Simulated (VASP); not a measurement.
VASP runs on WS₂ (space group R3m) share one base input (PBE GGA, plane waves, VASP's PBE PAW potentials (set 64)) and change the settings named in each case.

File POSCAR:
```
WS2
6.48980
  0.2453750501   0.1416673857   1.0000000000
 -0.2453750501   0.1416673857   1.0000000000
  0.0000000000  -0.2833347715   1.0000000000
W S
1 2
Direct
  0.0006700000   0.0006700000   0.0006700000
  0.4141130000   0.4141130000   0.4141130000
  0.2539200000   0.2539200000   0.2539200000
```

KPOINTS:
```
K-points
0
Gamma
7 7 7
```

### INCAR
```
ALGO=Normal
EDIFF=1E-7
ENCUT=550
GGA=PE
ISIF=2
ISMEAR=0
LASPH=.TRUE.
LCHARG=.FALSE.
LMAXMIX=6
LREAL=.FALSE.
LWAVE=.FALSE.
NELM=100
PREC=Accurate
SIGMA=0.05
SYSTEM=WS2
```

POTCAR, in this order: W_sv S (PBE.64 set). Program: vasp_std.

| change | electronic steps |
|---|---|
| base run | 16 |
| LOPTICS = .TRUE., NBANDS = 14, NEDOS = 601 | 15 |
| LOPTICS = .TRUE., NBANDS = 15, NEDOS = 601 | 15 |
| LOPTICS = .TRUE., NBANDS = 17, NEDOS = 601 | 16 |
| LOPTICS = .TRUE., NBANDS = 21, NEDOS = 601 | 16 |
| LOPTICS = .TRUE., NBANDS = 29, NEDOS = 601 | 15 |
| LOPTICS = .TRUE., NBANDS = 45, NEDOS = 601 | 15 |
| LOPTICS = .TRUE., NBANDS = 77, NEDOS = 601 | 14 |
| LOPTICS = .TRUE., NBANDS = 141, NEDOS = 601 | 14 |

The structure comes from a computed database's WS2 entry (R3m); how it stands against other phases isn't given here. The cell was not relaxed at this level.
